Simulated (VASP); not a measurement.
Output of a VASP run:

**OUTCAR**
```
 ion  position               nearest neighbor table
   1  0.000  0.000  0.000-  29 2.99  33 3.03  35 3.03  45 3.03  47 3.03  51 3.03
   2  0.000  0.000  0.333-  33 3.03  45 3.03  34 3.03  46 3.03  52 3.03  27 3.03
   3  0.000  0.000  0.667-  35 3.03  47 3.03  28 3.03  46 3.03  34 3.03  53 3.03
   4  0.000  0.333  0.000-  29 3.02  45 3.03  48 3.03  50 3.03  27 3.03  32 3.05
   5  0.000  0.333  0.333-  27 3.03  46 3.03  48 3.03  49 3.03  30 3.03  28 3.03
   6  0.000  0.333  0.667-  31 3.00  28 3.03  47 3.03  50 3.03  49 3.03  29 3.07
   7  0.000  0.667  0.000-  32 2.98  35 3.03  51 3.03  48 3.03  30 3.03  53 3.03
   8  0.000  0.667  0.333-  30 3.03  33 3.03  51 3.03  52 3.03  49 3.03  31 3.07
   9  0.000  0.667  0.667-  31 2.99  53 3.03  34 3.03  52 3.03  50 3.03  32 3.06
  10  0.333  0.000  0.000-  29 2.99  33 3.03  42 3.03  44 3.03  27 3.03  38 3.06
  11  0.333  0.000  0.333-  27 3.03  34 3.03  42 3.03  43 3.03  28 3.03  36 3.03
  12  0.333  0.000  0.667-  37 2.98  35 3.03  28 3.03  44 3.03  43 3.03  29 3.03
  13  0.333  0.333  0.000-  38 2.99  32 2.99  27 3.03  41 3.03  30 3.03  36 3.03
  14  0.333  0.333  0.333-  37 3.01  30 3.03  36 3.03  28 3.03  39 3.03  31 3.06
  15  0.333  0.667  0.000-  30 3.03  33 3.03  35 3.03  44 3.03  41 3.03  39 3.03
  16  0.333  0.667  0.333-  40 3.00  33 3.03  39 3.03  34 3.03  42 3.03  31 3.05
  17  0.333  0.667  0.667-  40 3.00  32 3.01  35 3.03  34 3.03  41 3.03  43 3.03
  18  0.667  0.000  0.000-  38 2.98  47 3.03  51 3.03  36 3.03  42 3.03  53 3.03
  19  0.667  0.000  0.333-  37 2.99  36 3.03  45 3.03  51 3.03  52 3.03  43 3.03
  20  0.667  0.000  0.667-  53 3.03  46 3.03  52 3.03  44 3.03  37 3.04  38 3.06
  21  0.667  0.333  0.000-  36 3.03  45 3.03  47 3.03  50 3.03  41 3.03  39 3.03
  22  0.667  0.333  0.333-  45 3.03  39 3.03  46 3.03  48 3.03  40 3.05  37 3.07
  23  0.667  0.333  0.667-  38 2.99  47 3.03  46 3.03  41 3.03  49 3.03  40 3.05
  24  0.667  0.667  0.000-  53 3.03  48 3.03  42 3.03  39 3.03  50 3.03  44 3.03
  25  0.667  0.667  0.333-  40 3.01  51 3.03  43 3.03  48 3.03  49 3.03  42 3.03
  26  0.667  0.667  0.667-  44 3.03  50 3.03  52 3.03  49 3.03  43 3.03  41 3.03
  27  0.167  0.167  0.167-   5 3.03  11 3.03  13 3.03  10 3.03   4 3.03   2 3.03
  28  0.167  0.167  0.500-  14 3.03  12 3.03   6 3.03   3 3.03   5 3.03  11 3.03
  29  0.167  0.163  0.838-  10 2.99   1 2.99   4 3.02  12 3.03   6 3.07
  30  0.167  0.500  0.167-  14 3.03   8 3.03  15 3.03   7 3.03   5 3.03  13 3.03
  31  0.165  0.498  0.506-   9 2.99   6 3.00  16 3.05  14 3.06   8 3.07
  32  0.167  0.502  0.837-   7 2.98  13 2.99  17 3.01   4 3.05   9 3.06
  33  0.167  0.833  0.167-  16 3.03   8 3.03  10 3.03  15 3.03   2 3.03   1 3.03
  34  0.167  0.833  0.500-   9 3.03  11 3.03  16 3.03  17 3.03   2 3.03   3 3.03
  35  0.167  0.833  0.833-  17 3.03   7 3.03  12 3.03  15 3.03   3 3.03   1 3.03
  36  0.500  0.167  0.167-  14 3.03  19 3.03  21 3.03  18 3.03  11 3.03  13 3.03
  37  0.499  0.163  0.500-  12 2.98  19 2.99  14 3.01  20 3.04  22 3.07
  38  0.502  0.168  0.836-  18 2.98  13 2.99  23 2.99  10 3.06  20 3.06
  39  0.500  0.500  0.167-  16 3.03  22 3.03  21 3.03  15 3.03  24 3.03  14 3.03
  40  0.498  0.504  0.498-  16 3.00  17 3.00  25 3.01  22 3.05  23 3.05
  41  0.500  0.500  0.833-  17 3.03  23 3.03  13 3.03  21 3.03  15 3.03  26 3.03
  42  0.500  0.833  0.167-  11 3.03  16 3.03  24 3.03  25 3.03  10 3.03  18 3.03
  43  0.500  0.833  0.500-  17 3.03  25 3.03  11 3.03  19 3.03  12 3.03  26 3.03
  44  0.500  0.833  0.833-  26 3.03  15 3.03  12 3.03  10 3.03  24 3.03  20 3.03
  45  0.833  0.167  0.167-  22 3.03   4 3.03  19 3.03  21 3.03   2 3.03   1 3.03
  46  0.833  0.167  0.500-   5 3.03  20 3.03  22 3.03  23 3.03   2 3.03   3 3.03
  47  0.833  0.167  0.833-  23 3.03   6 3.03  18 3.03  21 3.03   3 3.03   1 3.03
  48  0.833  0.500  0.167-   5 3.03  22 3.03  24 3.03  25 3.03   7 3.03   4 3.03
  49  0.833  0.500  0.500-  23 3.03  25 3.03   8 3.03   5 3.03   6 3.03  26 3.03
  50  0.833  0.500  0.833-  26 3.03  21 3.03   6 3.03   4 3.03  24 3.03   9 3.03
  51  0.833  0.833  0.167-  25 3.03   8 3.03  18 3.03  19 3.03   7 3.03   1 3.03
  52  0.833  0.833  0.500-  26 3.03  19 3.03   8 3.03   2 3.03  20 3.03   9 3.03
  53  0.833  0.833  0.833-   9 3.03  20 3.03  24 3.03  18 3.03   7 3.03   3 3.03
 Subroutine IBZKPT returns following result:
 Found      1 irreducible k-points:

 Following reciprocal coordinates:
            Coordinates               Weight
  0.000000  0.000000  0.000000      1.000000
   k-points           NKPTS =      1   k-points in BZ     NKDIM =      1   number of bands    NBANDS=    162
   number of dos      NEDOS =    301   number of ions     NIONS =     53
   total plane-waves  NPLWV = 262144
   dimension x,y,z NGX =    64 NGY =   64 NGZ =   64
   dimension x,y,z NGXF=   128 NGYF=  128 NGZF=  128
   ions per type =              26  27
   PREC   = normal    normal or accurate (medium, high low for compatibility)
   ISTART =      0    job   : 0-new  1-cont  2-samecut
   ICHARG =      2    charge: 1-file 2-atom 10-const
   ISPIN  =      2    spin polarized calculation?
   LNONCOLLINEAR =      F non collinear calculations
   LSORBIT =      F    spin-orbit coupling
   INIWAV =      1    electr: 0-lowe 1-rand  2-diag
   ENCUT  =  400.0 eV  29.40 Ry    5.42 a.u.  20.93 20.93 20.93*2*pi/ulx,y,z
   NELM   =    100;   NELMIN=  4; NELMDL= -5     # of ELM steps
   EDIFF  = 0.1E-04   stopping-criterion for ELM
   LREAL  =      T    real-space projection
   NLSPLINE    = F    spline interpolate recip. space projectors
   LMAXMIX     =    4 max onsite mixed and CHGCAR
   VOSKOWN=      0    Vosko Wilk Nusair interpolation
...
```

File OSZICAR:
```
...
RMM:   3    -0.218311806692E+03   -0.89203E-02   -0.12065E-01   768   0.499E-01    0.318E-01
RMM:   4    -0.218311024405E+03    0.78229E-03   -0.91457E-03   669   0.169E-01    0.218E-01
RMM:   5    -0.218311334463E+03   -0.31006E-03   -0.54571E-03   672   0.104E-01    0.908E-02
RMM:   6    -0.218311311924E+03    0.22540E-04   -0.10341E-03   768   0.477E-02    0.867E-02
RMM:   7    -0.218310989271E+03    0.32265E-03   -0.13947E-03   695   0.346E-02    0.467E-02
RMM:   8    -0.218311013045E+03   -0.23774E-04   -0.21350E-04   672   0.170E-02    0.241E-02
RMM:   9    -0.218311015040E+03   -0.19955E-05   -0.56187E-05   517   0.878E-03
   3 F= -.21831102E+03 E0= -.21829193E+03  d E =-.155570E+00  mag=     1.0000
       N       E                     dE             d eps       ncg     rms          rms(c)
DAV:   1    -0.218325178131E+03   -0.14165E-01   -0.69293E-01   712   0.151E+00    0.375E-01
RMM:   2    -0.218328993928E+03   -0.38158E-02   -0.50200E-02   652   0.422E-01    0.644E-02
RMM:   3    -0.218329901037E+03   -0.90711E-03   -0.97754E-03   754   0.175E-01    0.104E-01
RMM:   4    -0.218329859146E+03    0.41891E-04   -0.98014E-04   676   0.569E-02    0.630E-02
RMM:   5    -0.218329858996E+03    0.15049E-06   -0.49316E-04   669   0.329E-02    0.193E-02
RMM:   6    -0.218329862182E+03   -0.31860E-05   -0.96883E-05   570   0.139E-02
   4 F= -.21832986E+03 E0= -.21831066E+03  d E =-.188471E-01  mag=     1.0000
       N       E                     dE             d eps       ncg     rms          rms(c)
DAV:   1    -0.218320238556E+03    0.96204E-02   -0.43882E+00   648   0.380E+00    0.949E-01
RMM:   2    -0.218344523636E+03   -0.24285E-01   -0.32153E-01   652   0.107E+00    0.164E-01
RMM:   3    -0.218350388861E+03   -0.58652E-02   -0.63091E-02   756   0.442E-01    0.264E-01
RMM:   4    -0.218350098904E+03    0.28996E-03   -0.62086E-03   676   0.143E-01    0.162E-01
RMM:   5    -0.218350114634E+03   -0.15730E-04   -0.33355E-03   667   0.850E-02    0.490E-02
RMM:   6    -0.218350131185E+03   -0.16551E-04   -0.65806E-04   732   0.360E-02    0.409E-02
RMM:   7    -0.218350044717E+03    0.86468E-04   -0.28542E-04   653   0.210E-02    0.227E-02
RMM:   8    -0.218350059591E+03   -0.14873E-04   -0.22642E-04   641   0.147E-02    0.139E-02
RMM:   9    -0.218350053759E+03    0.58311E-05   -0.21422E-05   412   0.674E-03
   5 F= -.21835005E+03 E0= -.21833067E+03  d E =-.390387E-01  mag=     1.0000
       N       E                     dE             d eps       ncg     rms          rms(c)
DAV:   1    -0.218350048493E+03    0.11097E-04   -0.37120E-03   784   0.110E-01    0.279E-02
RMM:   2    -0.218350067776E+03   -0.19283E-04   -0.26415E-04   650   0.306E-02    0.583E-03
RMM:   3    -0.218350072082E+03   -0.43057E-05   -0.47476E-05   490   0.127E-02    0.761E-03
RMM:   4    -0.218350072209E+03   -0.12642E-06   -0.58655E-06   376   0.448E-03
   6 F= -.21835007E+03 E0= -.21833069E+03  d E =-.390572E-01  mag=     1.0000
       N       E                     dE             d eps       ncg     rms          rms(c)
DAV:   1    -0.218350632362E+03   -0.56028E-03   -0.13535E-01   688   0.676E-01    0.170E-01
RMM:   2    -0.218351428736E+03   -0.79637E-03   -0.95191E-03   648   0.183E-01    0.221E-02
RMM:   3    -0.218351593338E+03   -0.16460E-03   -0.16611E-03   728   0.771E-02    0.436E-02
RMM:   4    -0.218351595086E+03   -0.17478E-05   -0.23216E-04   713   0.266E-02    0.296E-02
RMM:   5    -0.218351586959E+03    0.81266E-05   -0.75816E-05   577   0.142E-02
   7 F= -.21835159E+03 E0= -.21833220E+03  d E =-.151475E-02  mag=     1.0000
```

### OUTCAR
```
------------------------ aborting loop because EDIFF is reached ----------------------------------------
  FORCE on cell =-STRESS in cart. coord.  units (eV):
  Direction    XX          YY          ZZ          XY          YZ          ZX
  --------------------------------------------------------------------------------------
  Total       -7.8779290     -7.8361226     -7.9434925     -0.0023752      0.0079026     -0.0313023
  in kB       -8.4424493     -8.3976471     -8.5127110     -0.0025454      0.0084689     -0.0335454
  external PRESSURE =      -8.4509358 kB  Pullay stress =       0.0000000 kB
  volume of cell :     1495.04
      direct lattice vectors                 reciprocal lattice vectors
     0.000000000  9.075587101  9.075587101    -0.055092855  0.055092855  0.055092855
     9.075587101  0.000000000  9.075587101     0.055092855 -0.055092855  0.055092855
     9.075587101  9.075587101  0.000000000     0.055092855  0.055092855 -0.055092855
 POSITION                                       TOTAL-FORCE (eV/Angst)
 -----------------------------------------------------------------------------------
      9.07321      9.08073      0.01053        -0.000620     -0.008413      0.011561
     12.08107     12.08228     18.13349         0.001872      0.003006      0.004766
     15.14099     15.14259     18.13535        -0.006983     -0.007410      0.005995
     12.04795      9.07567      3.07800        -0.006818     -0.003413      0.001706
      6.06540     12.08258     12.11832        -0.004636     -0.000306     -0.003021
      9.07538      6.10609      3.08249        -0.005982     -0.003420     -0.003676
     15.11724      9.07860      6.05518        -0.016142     -0.005302     -0.008211
      9.07356      3.04432      6.04636         0.003222     -0.001869      0.013743
     12.04446      6.10515      6.05034        -0.002079     -0.003200      0.001475
      9.07560     12.04735      3.07951        -0.006503     -0.006294      0.000078
     12.08212      6.06501     12.11799        -0.000028     -0.004764     -0.002329
      6.10336      9.07461      3.07956        -0.002988     -0.001526      0.007969
     12.04847     12.04798      6.05113        -0.010744     -0.005432      0.000021
      6.10694      6.10687      6.04955        -0.011533      0.001753      0.004749
      6.06486      3.00862      9.05978        -0.006946      0.003353      0.007173
      9.07575      6.10539      9.01829        -0.006669     -0.000874      0.010627
     12.04649      9.07457      9.02229        -0.004789     -0.001452     -0.001449
      9.07226     15.11166      6.05464         0.007370     -0.007348     -0.006223
      3.02973      9.07320      6.04793         0.013950      0.009457      0.008509
      6.10109     12.04604      6.05025         0.000126     -0.004755      0.000991
      3.00559      6.06732      9.05891         0.001162     -0.006408      0.005333
      6.10100      9.07406      9.02295        -0.000893      0.001437     -0.000993
      9.07583     12.04619      9.02432        -0.006756     -0.000012     -0.003972
      6.06574      6.06668     12.11957        -0.004260     -0.005138     -0.003381
      9.07428      9.07075     12.09001        -0.000886      0.009323     -0.008921
     12.08197     12.08231     12.11783        -0.001038     -0.000683     -0.002234
      3.02538      3.02726      3.03158         0.009628      0.007867     -0.004171
      6.05533      6.05649      3.02484         0.004492     -0.000802     -0.002370
      9.07744      9.08589      2.98609         0.011184      0.003869      0.018029
      6.05345      3.03389      6.04960        -0.006105      0.009296     -0.007344
      9.08331      6.02558      6.04714         0.008267      0.013203     -0.005366
     12.14216      9.08370      6.05338        -0.008561     -0.002581     -0.014770
      9.08007      3.03065      9.08384         0.001338      0.007748     -0.009583
     12.10077      6.05615      9.07105         0.009618     -0.002956     -0.001151
     15.12670      9.07608      9.07425         0.005616      0.005064      0.011556
      3.04286      6.05463      6.04858         0.004102     -0.015984      0.001876
      6.01334      9.07391      6.03928         0.013085      0.015963      0.014759
      9.08561     12.14332      6.05200        -0.003705     -0.016553     -0.005534
      6.05717      6.05408      9.06797         0.004209      0.003008     -0.005232
      9.08716      9.07239      9.11021        -0.009288      0.010004     -0.009790
     12.10182     12.09856      9.07385         0.008216      0.009462      0.005421
      9.08209      6.05456     12.08860         0.003948     -0.011741      0.002850
     12.10863      9.07866     12.09710         0.001181      0.010346     -0.005895
     15.13086     12.09946     12.10247         0.004786      0.005516     -0.006060
      3.03530      9.07677      9.08193         0.006761      0.006986     -0.001010
      6.05739     12.09645      9.06998         0.004037      0.002079     -0.004731
      9.07998     15.12191      9.08047         0.002261      0.004330      0.005387
      6.04811      9.07785     12.08603        -0.001245      0.007975      0.006335
      9.08038     12.11587     12.09885         0.003013     -0.007944     -0.014599
     12.10057     15.13499     12.10423         0.010467      0.001133     -0.005340
      9.08365      9.08909     15.12482        -0.008963     -0.019667      0.004158
     12.11640     12.11470     15.12591         0.008871      0.002684     -0.001315
     15.12684     15.12044     15.12300        -0.007623      0.001386     -0.006396
 -----------------------------------------------------------------------------------
    total drift:                                0.028492      0.018971     -0.087557
  FREE ENERGIE OF THE ION-ELECTRON SYSTEM (eV)
...
```
(Selected blocks of OUTCAR.)

File POSCAR:
```
Sn26Se27
1
    0.0000000000     9.0755871008     9.0755871008
    9.0755871008     0.0000000000     9.0755871008
    9.0755871008     9.0755871008     0.0000000000
Sn Se
26 27
Direct
  0.0000000000   0.0000000000   0.0000000000
  0.0000000000   0.0000000000   0.3333330000
  0.0000000000   0.0000000000   0.6666670000
  0.0000000000   0.3333330000   0.0000000000
  0.0000000000   0.3333330000   0.3333330000
  0.0000000000   0.3333330000   0.6666670000
  0.0000000000   0.6666670000   0.0000000000
  0.0000000000   0.6666670000   0.3333330000
  0.0000000000   0.6666670000   0.6666670000
  0.3333330000   0.0000000000   0.0000000000
  0.3333330000   0.0000000000   0.3333330000
  0.3333330000   0.0000000000   0.6666670000
  0.3333330000   0.3333330000   0.0000000000
  0.3333330000   0.3333330000   0.3333330000
  0.3333330000   0.6666670000   0.0000000000
  0.3333330000   0.6666670000   0.3333330000
  0.3333330000   0.6666670000   0.6666670000
  0.6666670000   0.0000000000   0.0000000000
  0.6666670000   0.0000000000   0.3333330000
  0.6666670000   0.0000000000   0.6666670000
  0.6666670000   0.3333330000   0.0000000000
  0.6666670000   0.3333330000   0.3333330000
  0.6666670000   0.3333330000   0.6666670000
  0.6666670000   0.6666670000   0.0000000000
  0.6666670000   0.6666670000   0.3333330000
  0.6666670000   0.6666670000   0.6666670000
  0.1666670000   0.1666670000   0.1666670000
  0.1666670000   0.1666670000   0.5000000000
  0.1667120000   0.1629380000   0.8376900000
  0.1666670000   0.5000000000   0.1666670000
  0.1653590000   0.4983060000   0.5057030000
  0.1670030000   0.5019320000   0.8366050000
  0.1666670000   0.8333330000   0.1666670000
  0.1666670000   0.8333330000   0.5000000000
  0.1666670000   0.8333330000   0.8333330000
  0.5000000000   0.1666670000   0.1666670000
  0.4987480000   0.1628560000   0.4997090000
  0.5023960000   0.1678970000   0.8358180000
  0.5000000000   0.5000000000   0.1666670000
  0.4983490000   0.5038800000   0.4984550000
  0.5000000000   0.5000000000   0.8333330000
  0.5000000000   0.8333330000   0.1666670000
  0.5000000000   0.8333330000   0.5000000000
  0.5000000000   0.8333330000   0.8333330000
  0.8333330000   0.1666670000   0.1666670000
  0.8333330000   0.1666670000   0.5000000000
  0.8333330000   0.1666670000   0.8333330000
  0.8333330000   0.5000000000   0.1666670000
  0.8333330000   0.5000000000   0.5000000000
  0.8333330000   0.5000000000   0.8333330000
  0.8333330000   0.8333330000   0.1666670000
  0.8333330000   0.8333330000   0.5000000000
  0.8333330000   0.8333330000   0.8333330000
```

Reconstruct the remaining input files.

Several could match; the one computed here: the input of the run itself, PBE GGA, plane waves, VASP's PBE PAW potentials (set 64).

**INCAR**
```
ALGO=Fast
EDIFF=1E-5
EDIFFG=-0.03
ENCUT=400
GGA=PE
IBRION=2
ISIF=2
ISMEAR=0
ISPIN=2
ISYM=0
LASPH=.TRUE.
LCHARG=.FALSE.
LMAXMIX=4
LORBIT=10
LREAL=Auto
LWAVE=.FALSE.
NELECT=267.0
NELM=100
NELMIN=4
NSW=60
NUPDOWN=1
PREC=Normal
SIGMA=0.05
SYSTEM=Sn26Se27
```

KPOINTS:
```
Automatic mesh
0
Gamma
1 1 1
0 0 0
```

POTCAR, in this order: Sn Se (PBE.64 set). Program: vasp_gam. The INCAR's line for the spin-polarised start is left out here.

The cell is charged, with a uniform compensating background. The supercell is sampled at Γ alone, which is coarse: total energies, pressure and levels can be off, energies of defects by several tenths of an eV. The run has a spin-polarised start.

The cell is a supercell with a defect, built from a database entry that may be metastable or hypothetical: vac_Sn, charge -1.
